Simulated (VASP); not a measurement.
Here is a VASP 6.6.1 calculation.

Contents of POSCAR:

```
SrCa3Ti4O12
1.0
    7.6598570000      0.0000000000      0.0000000000
    0.0000000000      7.6598570000      0.0000000000
    0.0000000000      0.0000000000      7.6598570000
Sr Ca Ti O
2 6 8 24
Direct
    0.0108450000      0.9979810000      0.0128370000
    0.5119440000      0.9978460000      0.0099590000
    0.0184250000      0.9968610000      0.5114560000
    0.9859080000      0.4971530000      0.9779410000
    0.9749350000      0.4974300000      0.4853840000
    0.5114530000      0.9966930000      0.5171290000
    0.4800740000      0.4975900000      0.9838230000
    0.4837170000      0.4978800000      0.4768260000
    0.2466860000      0.2482560000      0.2508200000
    0.2493750000      0.2491660000      0.7443760000
    0.2445560000      0.7433990000      0.2511270000
    0.2498560000      0.7440730000      0.7429560000
    0.7469700000      0.2484230000      0.2491710000
    0.7471510000      0.2494710000      0.7455230000
    0.7477170000      0.7423670000      0.2470550000
    0.7461030000      0.7434360000      0.7460540000
    0.2177330000      0.2896150000      0.0025750000
    0.2939140000      0.2167790000      0.5018430000
    0.2202130000      0.7126650000      0.0018580000
    0.2873870000      0.7874590000      0.5010880000
    0.7844780000      0.2226820000      0.0028660000
    0.7151940000      0.2945790000      0.5017940000
    0.7795040000      0.7800770000      0.0020160000
    0.7171820000      0.7081830000      0.5009340000
    0.0016600000      0.2156090000      0.2939410000
    0.0038190000      0.2875640000      0.7142260000
    0.0009610000      0.7870900000      0.2887530000
    0.0030220000      0.7158580000      0.7157220000
    0.5014890000      0.2952000000      0.2172380000
    0.5038420000      0.2239930000      0.7835210000
    0.5008380000      0.7065880000      0.2199250000
    0.5032170000      0.7804730000      0.7768880000
    0.2771930000      0.0018220000      0.2210380000
    0.2207960000      0.0019050000      0.7729910000
    0.2192710000      0.5012410000      0.3004180000
    0.2953160000      0.5013900000      0.7219780000
    0.7100010000      0.0019580000      0.2835630000
    0.7788430000      0.0020090000      0.7085620000
    0.8015220000      0.5010990000      0.2241140000
    0.7286670000      0.5012240000      0.7960750000
```

The input INCAR.step1:

```
SYSTEM = SrCa3Ti4O12
ALGO = Normal
EDIFF = 1E-5
ENCUT = 520
GGA = PE
ISIF = 2
ISMEAR = -1
LASPH = .TRUE.
LCHARG = .FALSE.
LREAL = Auto
LWAVE = .TRUE.
NBANDS = 186
NELM = 100
PREC = Accurate
SIGMA = 0.05
```

The input INCAR.step2:

```
SYSTEM = SrCa3Ti4O12
ALGO = Normal
EDIFF = 1E-6
ENCUT = 520
GGA = PE
HFSCREEN = 0.2079
ISIF = 2
ISMEAR = -1
ISTART = 1
LASPH = .TRUE.
LCHARG = .FALSE.
LHFCALC = .TRUE.
LREAL = Auto
LWAVE = .FALSE.
NBANDS = 186
NELM = 100
PREC = Accurate
PRECFOCK = Fast
SIGMA = 0.05
```

The input KPOINTS:

```
k-points
0
G
  1 1 1
  0 0 0
```

Potentials or basis: VASP PAW PBE potentials, release 64 (Sr_sv, Ca_sv, Ti_sv, O).

The run is started by

```sh
$ cat potpaw_PBE.64/Sr_sv/POTCAR potpaw_PBE.64/Ca_sv/POTCAR potpaw_PBE.64/Ti_sv/POTCAR potpaw_PBE.64/O/POTCAR > POTCAR
$ cp INCAR.step1 INCAR
$ mpirun -np 1 vasp_gam > vasp.out
$ cp INCAR.step2 INCAR
$ mpirun -np 1 vasp_gam > vasp.out
```

(1) What does it give for the largest force?

(2) What does it give for the band gap on the k mesh?

## Answers

(1) 1.421 eV/Å.

(2) 3.72 eV.

Caveat: the k points lie up to 0.82 Å⁻¹ apart; the PAW data sets were made with another functional, which shifts forces and pressure a little.

Timing: the HSE06 single point behind this (40 atoms in its input) took 13 min (wall time) on one MPI rank of AMD EPYC 7R13 (Zen 3). The host was shared with other jobs, which can slow a run.
